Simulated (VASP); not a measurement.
**LaP in VASP 6.6.1, single-point calculation**

INCAR

```
NELM = 50
PREC = Accurate
EDIFF = 1E-7
NBANDS = 15
ISIF = 2
SIGMA = 0.02
LASPH = .TRUE.
ENCUT = 80
LWAVE = .FALSE.
LREAL = .FALSE.
LCHARG = .FALSE.
IBRION = -1
NSW = 0
ISMEAR = -1
GGA = PE
```

KPOINTS

```
KPOINTS created by Atomic Simulation Environment
0
Gamma
6 6 6
0 0 0
```

POSCAR

```
La P
 1.0000000000000000
    -0.0663281797000000    3.3164089844000002    3.3164089844000002
     3.3164089844000002   -0.0663281797000000    3.3164089844000002
     3.2500808047000000    3.2500808047000000    0.0000000000000000
 La  P
   1   1
Cartesian
 -0.0000000000000000 -0.0000000000000000 -0.0265445434312248
  1.6250404023499998  1.6250404023499998  1.6847490356312247
```

The recommended PBE PAW datasets give the neutral cell 16 valence electrons.

Command

```
mpirun -np 1 vasp_std
```

OSZICAR

```
N       E                     dE             d eps       ncg     rms          rms(c)
DAV:   1     0.695953818683E+01    0.69595E+01   -0.22804E+03  1737   0.222E+02
DAV:   2    -0.129799969504E+02   -0.19940E+02   -0.19457E+02  1884   0.733E+01
DAV:   3    -0.132796817241E+02   -0.29968E+00   -0.29954E+00  1611   0.835E+00
DAV:   4    -0.132812876165E+02   -0.16059E-02   -0.16058E-02  1891   0.612E-01
DAV:   5    -0.132813036499E+02   -0.16033E-04   -0.16033E-04  1646   0.533E-02    0.308E+01
DAV:   6    -0.112587344764E+02    0.20226E+01   -0.17665E+00  1415   0.820E+00    0.172E+01
DAV:   7    -0.108209960285E+02    0.43774E+00   -0.12624E+00  1688   0.667E+00    0.327E+00
DAV:   8    -0.108145997088E+02    0.63963E-02   -0.10255E-01  1583   0.152E+00    0.546E-01
DAV:   9    -0.108126595130E+02    0.19402E-02   -0.76954E-03  1674   0.449E-01    0.157E-01
DAV:  10    -0.108127071558E+02   -0.47643E-04   -0.78741E-04  1604   0.151E-01    0.519E-02
DAV:  11    -0.108127235696E+02   -0.16414E-04   -0.14762E-04  1667   0.612E-02    0.389E-02
DAV:  12    -0.108127225476E+02    0.10220E-05   -0.22076E-05  1702   0.254E-02    0.665E-03
DAV:  13    -0.108127231709E+02   -0.62329E-06   -0.23414E-06  1667   0.695E-03    0.497E-03
DAV:  14    -0.108127237029E+02   -0.53204E-06   -0.56005E-07  1695   0.329E-03    0.572E-04
DAV:  15    -0.108127236298E+02    0.73100E-07   -0.45382E-08  1047   0.100E-03
   1 F= -.10812724E+02 E0= -.10812724E+02  d E =-.287808E-12
```

Standard output (part)

```
POSCAR found type information on POSCAR LaP
 POSCAR found :  2 types and       2 ions
 LDA part: xc-table for (Slater+PW92), standard interpolation
 POSCAR, INCAR and KPOINTS ok, starting setup
 WAVECAR not read
 entering main loop
```

It converged. Results: gap between bands v and c on the k mesh 1.26 eV; least direct gap on the k mesh 1.30 eV; pressure -110.0 GPa; largest force 0.09 eV/Å. Band v is the last that the valence electrons fill when counted band by band, and c is the next.

Question: What is wrong with this input?

Answer: Cutoff far too low. On sound settings PBE gives a gap of 1.52 eV on its mesh and a pressure of -0.3 GPa for the intended cell. This run's energy (σ→0) differs from it by 856 meV an atom.

The VASP run behind this (2 atoms in its input) needed 4.8 s (wall time) on one MPI rank of Intel Xeon Platinum 8488C. The host was shared with other jobs, which can slow a run.
